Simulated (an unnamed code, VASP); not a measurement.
## Cross-check of CuF between VASP and the unnamed code

Aim: how closely do two programs agree when they are given the same cell, functional and k mesh? The cell is generated by rule, not measured, and may not be a known phase. The cell is taken from a series of runs on this material, whose earlier steps may have relaxed, scaled, displaced or heated it; both programs get it as it stands.

Main program and level: unnamed code; plane waves, with VASP 6.6.1 beside it; PBE.

The structure was built from a prototype and need not be the compound's stable phase.

### Step 1. Starting point

Symmetry: Ama2, No. 40, orthorhombic system. The conventional cell has a = 5.532 Å, b = 18.362 Å, c = 3.534 Å, α = 90.00°, β = 90.00°, γ = 90.00°. Nearest to Cu lie 3 F at 2.03 to 2.05 Å. Nearest to Cu lie 3 F at 2.00 to 2.08 Å. Cu has 3 F at 2.00 to 2.08 Å nearest. Nearest to F lie 3 Cu at 2.03 to 2.06 Å. Nearest to F lie 3 Cu at 2.00 to 2.08 Å. Nearest to F lie 3 Cu at 2.00 to 2.08 Å. Farther neighbours and most contacts between anions are not listed.

Structure file:

```cif
data_structure
_symmetry_space_group_name_H-M 'Ama2'
_symmetry_Int_Tables_number 40
_cell_length_a 5.5322
_cell_length_b 18.3615
_cell_length_c 3.5337
_cell_angle_alpha 90.000
_cell_angle_beta 90.000
_cell_angle_gamma 90.000
_cell_volume 358.95
loop_
_atom_site_label
_atom_site_type_symbol
_atom_site_symmetry_multiplicity
_atom_site_Wyckoff_symbol
_atom_site_fract_x
_atom_site_fract_y
_atom_site_fract_z
_atom_site_occupancy
Cu1 Cu 4 b 0.25000 0.61111 0.13312 1
Cu2 Cu 4 b 0.25000 0.77778 0.66059 1
Cu3 Cu 4 b 0.25000 0.44444 0.70628 1
F1 F 4 b 0.25000 0.55556 0.63493 1
F2 F 4 b 0.25000 0.72222 0.17241 1
F3 F 4 b 0.25000 0.38889 0.19265 1
```

### Step 2. The unnamed code: single point, PBE, pair 1

The unnamed code runs on its default PAW (the set named soft_2) files.

A single point takes one fixed geometry, so differences don't come from the geometry; what else differs is listed under the comparison.

File input.yaml:

```yaml
crystal:
  lattice:
    - [-3.5336794622, 0.0, 0.0]
    - [0.0, 0.0, -5.532231747]
    - [1.766839731, -9.1807685493, 0.0]
  atoms:
    - { symbol: Cu, position: [0.1886790501, 0.75, 0.4444444444] }
    - { symbol: Cu, position: [0.549479399, 0.75, 0.1111111111] }
    - { symbol: Cu, position: [0.9285070007, 0.75, 0.7777777778] }
    - { symbol: Cu, position: [0.8173965382, 0.25, 0.5555555556] }
    - { symbol: Cu, position: [0.105035881, 0.25, 0.2222222222] }
    - { symbol: Cu, position: [0.4109023513, 0.25, 0.8888888889] }
    - { symbol: F, position: [0.7460456051, 0.75, 0.5555555556] }
    - { symbol: F, position: [0.1168548591, 0.75, 0.2222222222] }
    - { symbol: F, position: [0.4704317181, 0.75, 0.8888888889] }
    - { symbol: F, position: [0.2482103808, 0.25, 0.4444444444] }
    - { symbol: F, position: [0.5613000344, 0.25, 0.1111111111] }
    - { symbol: F, position: [0.8571571942, 0.25, 0.7777777778] }
kpoints:
  mp_grid: { grid: [10, 6, 10] }
hamiltonian:
  xc: pbe
scf:
  occupations: { method: methfessel_paxton, width: 0.15 }
output:
  forces: true
  stress: true
  eigenvalues: true
  write_density: true
  write_potential: true
  elf: true
  volumetric_format: npy
```

Run with:

```
dft run input.yaml --threads 4 --pin off --max-ram 7168MiB --backend cpu --events-out ev --progress --plain --runs-dir out
```

Numbers of over 12 decimals in the logs are rounded to 6 here.

The log of the run:

```text
Warning: the atoms were moved onto the symmetric positions of the space group found under crystal.symmetry.tolerance 1.0e-5 (fractional; no operation is sought that the atoms, as they stand in a round, miss by more than twice it, and no atom is moved by as much as it), and the run uses the moved positions. Before a round's move an operation carried an atom to 3.81e-6 Å from where it should land, the largest such dist [...]
Engine: dft, aarch64-unknown-linux-gnu
Pseudopotentials: kind: paw
Pseudopotential: Cu, paw, valence charge 19, recommended cutoff 420 eV (normal), Cu.paw
Pseudopotential: F, paw, valence charge 7, recommended cutoff 420 eV (normal), F.paw
Functional definition: PBE
  parameter kappa = 0.804
  parameter beta = 0.066725
  exchange = pbe_x(kappa = kappa, mu = beta*pi^2/3)
  correlation = pbe_c(beta = beta)
Crystal: 12 atoms, lattice volume = 179.476 Å³
Basis set: ecut = 420 eV, 3469 PW (Γ), exchange–correlation on 48×80×128 points (8 copies of the dense FFT grid, shifted against one another)
Bands: 94, of which v1, the nominal top of the filled ones, is band 78 counted from 1 (77 counted from 0)
Symmetry: 4 space group operations
Space group: Ama2 (ITA 40), of the structure as read, at distance tolerance 5.6e-5 Å
k-points: 124 of 600 (time reversal used)
Non-local potential: Cu, projectors of the file, l = 0: 3, l = 1: 2, l = 2: 3, l = 3: 1
Non-local potential: F, projectors of the file, l = 0: 2, l = 1: 2, l = 2: 1
PAW form: soft (Blöchl's): semilocal exchange-correlation on the pseudo side does not see the compensation charge
PAW one-centre angular grid: Cu, 590 points (default); XC on 64 Gauss nodes
PAW one-centre angular grid: F, 110 points (default); XC on 64 Gauss nodes
Initial density: superposition of atomic densities (neutral atoms: chi_scale 0, normalization atom), corrected by the library's trained network
Initial wavefunctions: pseudopotential atomic-orbital guess
Functional: x = pbe(κ = 0.804, μ = 0.219515), c = pbe(β = 0.066725)
SCF iter   1: F=—  HF=-44593.979569 eV  |F-HF|=—  |Δ(HF+E_count)|=         —  Δρ=4.49e-3  dr2=2.21e-2  ethr=1.77e-3  ⟨swp⟩=5.1  Hψ=41289  notcnv=0  defer=213
preconditioner: auto → LDOS  [metal: Δε(μ)=0.001 eV  Ē_g=10.896 eV  σ=0.150 eV  W_gap=0.00  n_scr=58 (ndim 8)  ℏωp=28.8 eV  f_vac=0.188  D(μ)=7.22/eV (n_scr^D=58)  β→1.0]
SCF iter   2: F=—  HF=-44593.989598 eV  |F-HF|=—  |Δ(HF+E_count)|=   1.00e-2  S|Δr|=    0.00e0  Δρ=6.40e-3  dr2=4.13e-2  ethr=1.42e-5  ⟨swp⟩=2.0  Hψ=22473  notcnv=0  defer=199
SCF iter   3: F=—  HF=-44593.981580 eV  |F-HF|=—  |Δ(HF+E_count)|=   8.02e-3  S|Δr|=    0.00e0  Δρ=3.20e-3  dr2=1.01e-2  ethr=1.42e-5  ⟨swp⟩=2.1  Hψ=20180  notcnv=0  defer=199
SCF iter   4: F=—  HF=-44593.979151 eV  |F-HF|=—  |Δ(HF+E_count)|=   2.43e-3  S|Δr|=    0.00e0  Δρ=9.02e-4  dr2=8.02e-4  ethr=6.45e-6  ⟨swp⟩=2.0  Hψ=14254  notcnv=0  defer=199
SCF iter   5: F=—  HF=-44593.978975 eV  |F-HF|=—  |Δ(HF+E_count)|=   1.76e-4  S|Δr|=    0.00e0  Δρ=1.53e-4  dr2=3.02e-5  ethr=5.14e-7  ⟨swp⟩=2.0  Hψ=15470  notcnv=0  defer=199
SCF iter   6: F=—  HF=-44593.978879 eV  |F-HF|=—  |Δ(HF+E_count)|=   9.62e-5  S|Δr|=    0.00e0  Δρ=8.69e-5  dr2=1.06e-5  ethr=1.93e-8  ⟨swp⟩=2.0  Hψ=16503  notcnv=0  defer=199
SCF iter   7: F=—  HF=-44593.978878 eV  |F-HF|=—  |Δ(HF+E_count)|=   7.80e-7  S|Δr|=    0.00e0  Δρ=3.60e-5  dr2=2.41e-6  ethr=6.76e-9  ⟨swp⟩=2.1  Hψ=13048  notcnv=0  defer=199
SCF iter   8: F=—  HF=-44593.978878 eV  |F-HF|=—  |Δ(HF+E_count)|=   5.81e-8  S|Δr|=    0.00e0  Δρ=1.85e-5  dr2=4.88e-7  ethr=1.55e-9  ⟨swp⟩=2.0  Hψ=16456  notcnv=0  defer=199
SCF iter   9: F=—  HF=-44593.978878 eV  |F-HF|=—  |Δ(HF+E_count)|=   1.36e-8  S|Δr|=    0.00e0  Δρ=8.88e-6  dr2=1.08e-7  ethr=3.13e-10  ⟨swp⟩=2.3  Hψ=16002  notcnv=0  defer=199
SCF iter  10: F=-44593.978878 eV  HF=-44593.978878 eV  |F-HF|=8.90e-9  |Δ(HF+E_count)|=   5.84e-9  S|Δr|=    0.00e0  Δρ=2.97e-6  dr2=9.28e-9  ethr=6.41e-11  ⟨swp⟩=10.6  Hψ=70727  notcnv=0
SCF 1 converged in 10 iterations: F = -44593.978878 eV  dr2 = 9.28e-9
  greatest PAW one-centre occupation: 1.000 electrons in one spin orbital (limit 2), on the Cu atom at site 1 (counted from 0), in its partial waves of l = 1
SCF converged after 10 iterations
Stability not checked: this state was not tested for a lower state beside it, because cold or Methfessel-Paxton smearing, or corrected tetrahedra, fill the levels in a way that the test cannot read (fill_not_monotonic; see scf.lower_state_search)
Free energy (F): -44593.978878 eV
Harris-Foulkes:  -44593.978878 eV  (|F-HF|=8.90e-9)
Internal energy: -44593.977477 eV  (E = F + TS)
E sigma→0 (E₀):  -44593.978528 eV
Entropy (-TS):   -0.001401 eV (-0.117 meV/atom)
Fermi energy:    6.947538 eV
Step filling:    the computed levels leave a gap of 0.0022 eV = 0.0 smearing widths at the electron count; against every level under it full and every level over it empty, smearing changes F+E_penalty+E_count by -3.071 meV and its σ→0 estimate by -2.721 meV
--- Per-component energies (eV) ---
  E_band       = -3270.396587
  E_kinetic    = 3029.485284
  E_local      = -35320.134750  (includes V_loc(G=0)·N_el)
  E_nonlocal   = 2913.008156
  E_hartree    = 15345.282817
  E_xc         = -990.240868
  E_vxc        = -1271.909648  (∫ρ·V_xc dr)
  E_paw        = -11290.501542  (= ΣΔE_a)
  E_vpaw       = -3311.411261  (= ΣTr[D̂ρ^β])
  E_aug_tail   = 0.014129  (compensation charges beyond the density's cutoff)
  E_ewald      = -18280.890704
  E_smearing   = -0.001401  (= −TS)
  E_closure    = -0.000000  (closes the sum)
  Σ components = -44593.978878   (vs F -44593.978878, Δ=0.00e0)
--- Forces (eV/Å), atoms counted from 1 ---
  atom   1  Cu     0.17875467    -0.02004933    -0.00000000
  atom   2  Cu     0.03465871     0.03417787    -0.00000000
  atom   3  Cu    -0.17302261     0.09023135     0.00000000
  atom   4  Cu    -0.17302261    -0.09023135     0.00000000
  atom   5  Cu     0.03465871    -0.03417787     0.00000000
  atom   6  Cu     0.17875467     0.02004933    -0.00000000
  atom   7  F      0.02482060    -0.06204578    -0.00000000
  atom   8  F     -0.00996462    -0.04190592    -0.00000000
  atom   9  F     -0.05524610    -0.02129242     0.00000000
  atom  10  F     -0.05524610     0.02129242     0.00000000
  atom  11  F     -0.00996462     0.04190592     0.00000000
  atom  12  F      0.02482060     0.06204578    -0.00000000
  max |Σ_I F_I| component: 1.28e-6 eV/Å
--- Stress (GPa, compression-positive) ---
        0.114519      -0.000000      -0.000000
       -0.000000      -0.736553       0.000000
       -0.000000       0.000000      -0.161591
  P = ⅓ Tr σ = -0.2612 GPa (-2.612 kbar)
--- Band table (eV; the first three rows and the last of 124) ---
  k-point 0: bands = [... 74 lower, 6.5469, 6.9201, 6.9460, 6.9516, 6.9674, 8.3771, 8.3823, 10.0117, ... 12 higher]
  k-point 1: bands = [... 74 lower, 6.5851, 6.9114, 6.9399, 6.9442, 6.9600, 8.0206, 8.7604, 10.0366, ... 12 higher]
  k-point 2: bands = [... 74 lower, 6.6420, 6.8857, 6.9158, 6.9241, 6.9448, 7.6922, 9.1538, 10.1106, ... 12 higher]
  k-point 123: bands = [... 74 lower, 6.3375, 6.3422, 6.3520, 6.3553, 10.3480, 10.3558, 10.7033, 10.7378, ... 12 higher]
```

Run time: 85 s. Hardware: 4 threads of Arm Neoverse V2, shared host.

The run ends at a pressure of -0.26 GPa, with forces up to 0.20 eV/Å.

### Step 3. VASP: single point, PBE, pair 1

The same cell, functional, mesh and smearing now go to VASP, with its own data sets.

Lines of VASP's logs that name or quote its potential files are left out.

File INCAR:

```
SYSTEM = CuF
PREC = Accurate
ENCUT = 600
EDIFF = 1E-06
NELM = 120
ISMEAR = 1
SIGMA = 0.15
LREAL = .FALSE.
ALGO = Normal
GGA = PE
NBANDS = 66
LASPH = .TRUE.
LORBIT = 11
LWAVE = .FALSE.
LCHARG = .FALSE.
ISIF = 2
GGA_COMPAT = .FALSE.
KPAR = 2
```

File POSCAR:

```
CuF
1.0
   -3.5336794622      0.0000000000      0.0000000000
    0.0000000000      0.0000000000     -5.5322317470
    1.7668397310     -9.1807685493      0.0000000000
Cu F
6 6
Direct
    0.1886801291      0.7500000000      0.4444455233
    0.5494804017      0.7500000000      0.1111121900
    0.9285078644      0.7500000000      0.7777788567
    0.8173967534      0.2500000000      0.5555566345
    0.1050359572      0.2500000000      0.2222233011
    0.4109023513      0.2500000000      0.8888899678
    0.7460463836      0.7500000000      0.5555566345
    0.1168557640      0.7500000000      0.2222233011
    0.4704327000      0.7500000000      0.8888899678
    0.2482104778      0.2500000000      0.4444455233
    0.5613002085      0.2500000000      0.1111121900
    0.8571574946      0.2500000000      0.7777788567
```

File KPOINTS:

```
Automatic mesh
0
Gamma
10 6 10
0 0 0
```

Potentials, in the order of the species: Cu and F (PBE family, release 64).

Run with:

```
mpirun -np 2 vasp_std
```

The log of the run:

```text
[banner, memory and clock lines left out]
running    2 mpi-ranks, on    1 nodes
 distrk:  each k-point on    1 cores,    2 groups
 distr:  one band on    1 cores,    1 groups

 POSCAR found type information on POSCAR CuF
 POSCAR found :  2 types and      12 ions
 LDA part: xc-table for (Slater+PW92), standard interpolation
 POSCAR, INCAR and KPOINTS ok, starting setup
 FFT: planning ... GRIDC
 FFT: planning ... GRID_SOFT
 FFT: planning ... GRID
 WAVECAR not read
 entering main loop
       N       E                     dE             d eps       ncg     rms          rms(c)
DAV:   1     0.154633524982E+04    0.15463E+04   -0.52587E+04 16368   0.257E+03
DAV:   2     0.329292456369E+03   -0.12170E+04   -0.11418E+04 16640   0.610E+02
DAV:   3    -0.760538590005E+01   -0.33690E+03   -0.32187E+03 20356   0.318E+02
DAV:   4    -0.470413754342E+02   -0.39436E+02   -0.38066E+02 25224   0.115E+02
DAV:   5    -0.480407268841E+02   -0.99935E+00   -0.99191E+00 23328   0.263E+01    0.142E+01
DAV:   6    -0.446558199757E+02    0.33849E+01   -0.36443E+01 23256   0.643E+01    0.104E+01
DAV:   7    -0.429839142219E+02    0.16719E+01   -0.10485E+01 24258   0.455E+01    0.336E+00
DAV:   8    -0.430061727257E+02   -0.22259E-01   -0.11292E+00 24696   0.170E+01    0.212E+00
DAV:   9    -0.429857862236E+02    0.20387E-01   -0.38395E-01 22632   0.182E+01    0.199E+00
DAV:  10    -0.429429917479E+02    0.42794E-01   -0.27734E-01 23574   0.880E+00    0.340E-01
DAV:  11    -0.429463165637E+02   -0.33248E-02   -0.51921E-02 22530   0.286E+00    0.267E-01
DAV:  12    -0.429466162755E+02   -0.29971E-03   -0.96254E-03 21268   0.190E+00    0.138E-01
DAV:  13    -0.429473992335E+02   -0.78296E-03   -0.28492E-03 23640   0.678E-01    0.921E-02
DAV:  14    -0.429473672643E+02    0.31969E-04   -0.10089E-03 23192   0.311E-01    0.490E-02
DAV:  15    -0.429473461449E+02    0.21119E-04   -0.17511E-04 22712   0.144E-01    0.126E-02
DAV:  16    -0.429473492881E+02   -0.31432E-05   -0.19056E-05 24530   0.423E-02    0.675E-03
DAV:  17    -0.429473515899E+02   -0.23018E-05   -0.87939E-06 19020   0.277E-02    0.405E-03
DAV:  18    -0.429473515492E+02    0.40693E-07   -0.24512E-06 12456   0.158E-02
   1 F= -.42947352E+02 E0= -.42946803E+02  d E =-.164670E-02
```

From OUTCAR (step 3):

```text
ion  position               nearest neighbor table
   1  0.189  0.750  0.444-   7 2.03   8 2.04   7 2.05
   2  0.549  0.750  0.111-   8 2.00   9 2.04   8 2.08
   3  0.929  0.750  0.778-   9 2.00   7 2.06   9 2.08
   4  0.817  0.250  0.556-  10 2.00  12 2.06  10 2.08
   5  0.105  0.250  0.222-  11 2.00  10 2.04  11 2.08
   6  0.411  0.250  0.889-  12 2.03  11 2.04  12 2.05
   7  0.746  0.750  0.556-   1 2.03   1 2.05   3 2.06
   8  0.117  0.750  0.222-   2 2.00   1 2.04   2 2.08
   9  0.470  0.750  0.889-   3 2.00   2 2.04   3 2.08
  10  0.248  0.250  0.444-   4 2.00   5 2.04   4 2.08
  11  0.561  0.250  0.111-   5 2.00   6 2.04   5 2.08
  12  0.857  0.250  0.778-   6 2.03   6 2.05   4 2.06

  LATTYP: Found a base centered orthorhombic cell.
 ALAT       =     3.5336794622
 B/A-ratio  =     5.1961524227
 C/A-ratio  =     1.5655726011

 Subroutine GETGRP returns: Found  4 space group operations
 (whereof  1 operations were pure point group operations)

The static configuration has the point symmetry C_1 .
 The point group associated with its full space group is C_2v.

 Found    124 irreducible k-points:

   k-points           NKPTS =    124   k-points in BZ     NKDIM =    124   number of bands    NBANDS=     66

   dimension x,y,z NGX =    28 NGY =   48 NGZ =   80
   dimension x,y,z NGXF=    56 NGYF=   96 NGZF=  160

   ENCUT  =  600.0 eV  44.10 Ry    6.64 a.u.   7.06 11.05 18.67*2*pi/ulx,y,z

   NELECT =     108.0000    total number of electrons

 k-points in reciprocal lattice and weights: Automatic mesh
   0.00000000  0.00000000  0.00000000       0.002
   0.10000000  0.00000000  0.00000000       0.007
   0.20000000  0.00000000  0.00000000       0.007
   0.30000000  0.00000000  0.00000000       0.007
   0.40000000  0.00000000  0.00000000       0.007
   0.50000000  0.00000000 -0.00000000       0.003
   0.00000000  0.16666667  0.00000000       0.003
   0.10000000  0.16666667  0.00000000       0.013
   0.20000000  0.16666667  0.00000000       0.013
[...]
0.00000000  0.33333333  0.50000000       0.003
   0.00000000  0.50000000  0.50000000       0.002

 average (electrostatic) potential at core
       1 -67.1643       2 -67.1572       3 -67.1882       4 -67.1882       5 -67.1572
       6 -67.1643       7 -78.3078       8 -78.3486       9 -78.3442      10 -78.3442
      11 -78.3486      12 -78.3078

 E-fermi :   2.5077

 k-point     1 :       0.0000    0.0000    0.0000
  band No.  band energies     occupation
    ...
     51       2.1074      2.00105
     52       2.4808      1.29860
     53       2.5067      1.01196
     54       2.5125      0.94659
     55       2.5282      0.77167
     56       3.9309     -0.00000
     57       3.9363     -0.00000
     58       5.5637      0.00000
     59       6.8452      0.00000
     60       7.4594      0.00000
    ...

 k-point     2 :       0.1000    0.0000    0.0000
  band No.  band energies     occupation
    ...
     51       2.0741      2.00034
     52       2.4337      1.73302
     53       2.4473      1.62481
     54       2.4669      1.44204
     55       2.4828      1.27723
     56       3.9078     -0.00000
     57       4.2772     -0.00000
     58       5.7356      0.00000
     59       6.8989      0.00000
     60       7.4427      0.00000
    ...

 k-point     3 :       0.2000    0.0000    0.0000
  band No.  band energies     occupation
    ...
     50       1.9844      2.00001
     51       2.0651      2.00024
     52       2.2551      2.03850
     53       2.3156      2.07001
     54       2.3388      2.06750
     55       2.5802      0.27880
     56       4.1476     -0.00000
     57       4.8748     -0.00000
     58       6.2213      0.00000
     59       7.0701      0.00000
    ...

  Total        0.3604934     -0.6284241     -0.5056307     -0.0000000      0.0000000      0.0000000
  in kB        3.2181134     -5.6099222     -4.5137495     -0.0000000      0.0000000      0.0000000
  external PRESSURE =      -2.3018528 kB  Pullay stress =       0.0000000 kB

  energy-cutoff  :      600.00
  volume of cell :      179.48
      direct lattice vectors                 reciprocal lattice vectors
    -3.533679462  0.000000000  0.000000000    -0.282991146 -0.054461671  0.000000000
     0.000000000  0.000000000 -5.532231747     0.000000000  0.000000000 -0.180758877
     1.766839731 -9.180768549  0.000000000     0.000000000 -0.108923343  0.000000000

 POSITION                                       TOTAL-FORCE (eV/Angst)
 -----------------------------------------------------------------------------------
      0.11853     -4.08035     -4.14917         0.177429     -0.019214      0.000000
     -1.74537     -1.02010     -4.14917         0.020809      0.035742      0.000000
     -1.90684     -7.14061     -4.14917        -0.158112      0.095965      0.000000
     -1.90684     -5.10044     -1.38306        -0.158112     -0.095965      0.000000
      0.02147     -2.04018     -1.38306         0.020809     -0.035742      0.000000
      0.11853     -8.16069     -1.38306         0.177429      0.019214      0.000000
     -1.65471     -5.10044     -4.14917         0.031606     -0.065581      0.000000
     -0.02030     -2.04018     -4.14917         0.002786     -0.044325      0.000000
     -0.09183     -8.16069     -4.14917        -0.074519     -0.023719      0.000000
     -0.09183     -4.08035     -1.38306        -0.074519      0.023719      0.000000
     -1.78714     -1.02010     -1.38306         0.002786      0.044325      0.000000
     -1.65471     -7.14061     -1.38306         0.031606      0.065581      0.000000
 -----------------------------------------------------------------------------------
    total drift:                               -0.004029     -0.000012     -0.000000

  FREE ENERGIE OF THE ION-ELECTRON SYSTEM (eV)
  ---------------------------------------------------
  free  energy   TOTEN  =       -42.9473515492 eV

  energy  without entropy=      -42.9457048449  energy(sigma->0) =      -42.94680265

 total charge
# of ion       s       p       d       tot
------------------------------------------
    1        0.226   0.166   9.386   9.779
    2        0.227   0.167   9.388   9.782
    3        0.229   0.165   9.384   9.778
    4        0.229   0.165   9.384   9.778
    5        0.227   0.167   9.388   9.782
    6        0.226   0.166   9.386   9.779
    7        1.736   4.305   0.000   6.040
    8        1.736   4.306   0.000   6.042
    9        1.736   4.306   0.000   6.042
   10        1.736   4.306   0.000   6.042
   11        1.736   4.306   0.000   6.042
   12        1.736   4.305   0.000   6.040
--------------------------------------------------
tot         11.779  26.830  56.317  94.926

[... 3 further parts left out ...]
```

This run has no spin polarisation, so a moment on Cu, if there is one, isn't seen. Oxides and halides of Cu are often magnetic insulators, and a metal at this level, without U or exact exchange, may be an artefact.

### Step 4. Side by side

Known differences besides the potentials themselves: the data sets hold 156 valence electrons in the unnamed code (on its default PAW (the set named soft_2) files) and 108 in VASP; the cutoff is 420 eV in the unnamed code and 600 eV in VASP. Total energies have different zeros and are not compared.

The two programs side by side:

```tsv
quantity	unnamed code	VASP	difference
pressure (GPa)	-0.26	-0.23	-0.03
```

Forces on 7 of the 12 atoms, those with the largest forces and the largest differences (eV/Å; atoms numbered as in POSCAR):

```tsv
atom	unnamed code x, y, z	VASP x, y, z
Cu1	0.179, -0.020, 0.000	0.177, -0.019, 0.000
Cu3	-0.173, 0.090, 0.000	-0.158, 0.096, 0.000
Cu4	-0.173, -0.090, 0.000	-0.158, -0.096, 0.000
Cu6	0.179, 0.020, 0.000	0.177, 0.019, 0.000
F7	0.025, -0.062, 0.000	0.032, -0.066, 0.000
F9	-0.055, -0.021, 0.000	-0.075, -0.024, 0.000
F10	-0.055, 0.021, 0.000	-0.075, 0.024, 0.000
```

The forces differ by 7.7 meV/Å r.m.s., which is 11.4 % of the r.m.s. force of 0.067 eV/Å (both taken over all components).

(Continued in part 2 of 2.)

[Lines on the potential files, build, host, timing and source positions are cut from VASP's logs without a mark.]

[Logs are printed without paths, hosts, clocks, repeated set-up lines and the standing remarks that a program may print on its own settings, such as how far it seeks lower states.]

[Hosts, paths, dates, database ids (printed as entryN), source tags and the programs' standing remarks are cut or masked in the printed files.]

[VASP runs that did not converge can be left out without a line of their own.]
